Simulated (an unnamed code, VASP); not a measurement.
# HfC: VASP beside the unnamed code, part 2 of 2

Aim: how closely do two programs agree when they are given the same cell, functional and k mesh? The cell is generated by rule, not measured, and may not be a known phase. The cell is taken from a series of runs on this material, whose earlier steps may have relaxed, scaled, displaced or heated it; both programs get it as it stands.

VASP 6.6.1 and the unnamed code.

So far. Step 6 (VASP: single point, PBEsol, pair 2): The run ends at a pressure of -1.22 GPa, with forces up to 0.25 eV/Å. Step 7 (unnamed code: single point, PBEsol, pair 2): The run ends at a pressure of 0.07 GPa, with forces up to 0.25 eV/Å.

The structure was built from a prototype and need not be the compound's stable phase.

### 8. Side by side

What differs besides the data sets and the points named for the pairs above, as far as they apply: the data sets hold 60 valence electrons in the unnamed code (on its default PAW (the set named soft_2) files) and 28 in VASP. Total energies have different zeros and are not compared.

Both answers:

| quantity | unnamed code | VASP | difference |
| --- | --- | --- | --- |
| pressure (GPa) | 0.07 | -1.22 | +1.29 |

Forces (eV/Å; atoms numbered as in POSCAR):

| atom | unnamed code x, y, z | VASP x, y, z |
| --- | --- | --- |
| Hf1 | 0.000, 0.000, 0.000 | 0.000, 0.000, 0.000 |
| Hf2 | 0.000, 0.000, 0.000 | 0.000, 0.000, 0.000 |
| C3 | -0.250, 0.000, 0.000 | -0.251, 0.000, 0.000 |
| C4 | 0.250, 0.000, 0.000 | 0.251, 0.000, 0.000 |

The forces differ by 0.3 meV/Å r.m.s., which is 0.3 % of the r.m.s. force of 0.102 eV/Å (both taken over all components).

### 9. VASP: single point, PBEsol, pair 3

With cell and atoms fixed, the geometry can't cause a difference; cores, projectors, grids and the points listed under the comparison can.

The input, INCAR:

```
SYSTEM = HfC
PREC = Accurate
ENCUT = 600
EDIFF = 1E-06
NELM = 120
ISMEAR = 1
SIGMA = 0.2
LREAL = .FALSE.
ALGO = Normal
GGA = PS
NBANDS = 20
LASPH = .TRUE.
LORBIT = 11
LWAVE = .FALSE.
LCHARG = .FALSE.
ISIF = 2
GGA_COMPAT = .FALSE.
KPAR = 2
```

The input, POSCAR:

```
HfC
1.0
   -2.8687710495      0.0000000000      0.0000000000
    0.0000000000     -2.8687710495     -2.8687710495
    0.0000000000     -2.8687710495      2.8687710495
Hf C
2 2
Direct
    0.0000000000      0.5000000000      0.5000000000
    0.0000000000      0.0000000000      0.0000000000
    0.5278865056      0.0000000000      0.5000000000
    0.4721134944      0.5000000000      0.0000000000
```

The input, KPOINTS:

```
Automatic mesh
0
Gamma
14 10 10
0 0 0
```

PAW data sets: Hf_pv and C (PBE family, release 64).

Run with:

```console
$ mpirun -np 2 vasp_std
```

Numbers of over 12 decimals in the logs are rounded to 6 here.

The program printed:

```text
[... set-up lines as in an earlier step ...]
 entering main loop
       N       E                     dE             d eps       ncg     rms          rms(c)
DAV:   1     0.959409344145E+02    0.95941E+02   -0.16653E+04  6720   0.153E+03
DAV:   2    -0.387898514136E+02   -0.13473E+03   -0.12962E+03  8496   0.326E+02
DAV:   3    -0.448643915952E+02   -0.60745E+01   -0.59279E+01  8624   0.475E+01
DAV:   4    -0.449355076415E+02   -0.71116E-01   -0.70995E-01  8512   0.525E+00
[...]
DAV:  11    -0.391051257171E+02    0.37535E-03   -0.18103E-03  7892   0.201E-01    0.561E-02
DAV:  12    -0.391051308009E+02   -0.50838E-05   -0.61181E-05  7984   0.541E-02    0.693E-02
DAV:  13    -0.391051304434E+02    0.35748E-06   -0.88575E-06  7772   0.118E-02
   1 F= -.39105130E+02 E0= -.39104111E+02  d E =-.305801E-02
```

OUTCAR, selected parts (step 9):

```text
  Total       -0.7154266      0.0024810      0.0024810      0.0000000      0.0000000     -0.0000000
  in kB      -24.2749295      0.0841836      0.0841836      0.0000000      0.0000000     -0.0000000
  external PRESSURE =      -8.0355208 kB  Pullay stress =       0.0000000 kB

 POSITION                                       TOTAL-FORCE (eV/Angst)
 -----------------------------------------------------------------------------------
      0.00000     -2.86877      0.00000         0.000000      0.000000     -0.000000
      0.00000      0.00000      0.00000         0.000000      0.000000     -0.000000
     -1.51439     -1.43439      1.43439        -0.525552     -0.000000     -0.000000
     -1.35439     -1.43439     -1.43439         0.525552      0.000000      0.000000
 -----------------------------------------------------------------------------------
    total drift:                               -0.000000     -0.000000      0.000000

  FREE ENERGIE OF THE ION-ELECTRON SYSTEM (eV)
  ---------------------------------------------------
  free  energy   TOTEN  =       -39.1051304434 eV

  energy  without entropy=      -39.1020724312  energy(sigma->0) =      -39.10411111

[... 2 parts as in an earlier step ...]

[... 1 further part left out ...]
[key lines of the parts left out:]
E-fermi :   6.6646
```

The run ends at a pressure of -0.80 GPa, with forces up to 0.53 eV/Å.

### 10. The unnamed code: single point, PBEsol, pair 3

The same cell, functional, mesh and smearing now go to the unnamed code, which takes its cutoff from its data sets.

The cell is taken from a series of runs on this material, whose earlier steps may have relaxed, scaled, displaced or heated it; both programs get it as it stands.

The input, input.yaml:

```yaml
crystal:
  lattice:
    - [-2.8687710495, 0.0, 0.0]
    - [0.0, -2.8687710495, -2.8687710495]
    - [0.0, -2.8687710495, 2.8687710495]
  atoms:
    - { symbol: Hf, position: [1.0, 0.5, 0.5] }
    - { symbol: Hf, position: [1.0, 0.0, 0.0] }
    - { symbol: C, position: [0.5278865056, 0.0, 0.5] }
    - { symbol: C, position: [0.4721134944, 0.5, 0.0] }
kpoints:
  mp_grid: { grid: [14, 10, 10] }
hamiltonian:
  xc: pbesol
scf:
  occupations: { method: methfessel_paxton, width: 0.2 }
output:
  forces: true
  stress: true
  eigenvalues: true
```

Run with:

```console
$ dft run input.yaml --threads 4 --pin off --max-ram 7168MiB --backend cpu --events-out ev --progress --plain --runs-dir out
```

The program printed:

```text
[...]
Crystal: 4 atoms, lattice volume = 47.219 Å³
Basis set: ecut = 420 eV, 929 PW (Γ), exchange–correlation on 40×60×60 points (8 copies of the dense FFT grid, shifted against one another)
Bands: 36, of which v1, the nominal top of the filled ones, is band 30 counted from 1 (29 counted from 0)
Symmetry: 16 space group operations
[...]
k-points: 168 of 1400
[...]
k-point 0: bands = [... 26 lower, 19.6567, 19.7439, 20.5496, 22.8383, 22.8383, 22.9594, 23.9395, 25.0764, ... 2 higher]
  k-point 1: bands = [... 26 lower, 19.6785, 19.7276, 20.9999, 22.5250, 22.8270, 22.9710, 23.4523, 25.1355, ... 2 higher]
  k-point 2: bands = [... 26 lower, 19.6465, 19.6835, 21.6481, 21.9085, 22.5154, 22.7835, 23.3581, 25.3108, ... 2 higher]
  k-point 167: bands = [... 26 lower, 19.1804, 19.1804, 20.4859, 20.4859, 23.9286, 23.9286, 24.9451, 24.9451, ... 2 higher]
[key lines of the parts left out:]
SCF converged after 7 iterations
Free energy (F): -31688.087300 eV
Fermi energy:    21.730783 eV
P = ⅓ Tr σ = 0.4902 GPa (4.902 kbar)
```

It took 3.4 s on 4 threads of Arm Neoverse V2, shared host; peak memory 0.49 GiB.

The run ends at a pressure of 0.49 GPa, with forces up to 0.52 eV/Å.

### 11. Differences

What differs besides the data sets and the points named for the pairs above, as far as they apply: the data sets hold 60 valence electrons in the unnamed code (on its default PAW (the set named soft_2) files) and 28 in VASP. Total energies have different zeros and are not compared.

Compared:

| quantity | unnamed code | VASP | difference |
| --- | --- | --- | --- |
| pressure (GPa) | 0.49 | -0.80 | +1.29 |

Forces (eV/Å; atoms numbered as in POSCAR):

| atom | unnamed code x, y, z | VASP x, y, z |
| --- | --- | --- |
| Hf1 | 0.000, 0.000, 0.000 | 0.000, 0.000, 0.000 |
| Hf2 | 0.000, 0.000, 0.000 | 0.000, 0.000, 0.000 |
| C3 | -0.522, 0.000, 0.000 | -0.526, 0.000, 0.000 |
| C4 | 0.522, 0.000, 0.000 | 0.526, 0.000, 0.000 |

The forces differ by 1.5 meV/Å r.m.s., which is 0.7 % of the r.m.s. force of 0.215 eV/Å (both taken over all components).

### 12. Results

| Item | Value |
| --- | --- |
| difference in pressure (single point, PBEsol, pair 1) | 1.3 GPa |
| difference in pressure (single point, PBEsol, pair 2) | 1.3 GPa |
| difference in pressure (single point, PBEsol, pair 3) | 1.3 GPa |

The difference in pressure is 1.3 GPa (single point, PBEsol, pair 1), beyond the 1 GPa picked in this series as the mark of a large difference. The data sets hold unlike numbers of valence electrons (60 in the unnamed code and 28 in VASP), so part of the differences may come from the potentials. Single point, PBEsol, pair 1, VASP with the data sets Hf_sv and C: the difference in pressure goes from 1.3 to 0.96 GPa. What causes the difference of the single point, PBEsol, pair 2 pair stays open here. What causes the difference of the single point, PBEsol, pair 3 pair stays open here. 5 further pairs of this series are not shown here. Such differences can come from data sets, numerical settings and the points named under the comparisons, not from the functional's error against experiment.

[Lines on the potential files, build, host, timing and source positions are cut from VASP's logs without a mark.]

[Logs are printed without paths, hosts, clocks, repeated set-up lines and the standing remarks that a program may print on its own settings, such as how far it seeks lower states.]

[Hosts, paths, dates, database ids (printed as entryN), source tags and the programs' standing remarks are cut or masked in the printed files.]

[VASP runs that did not converge can be left out without a line of their own.]
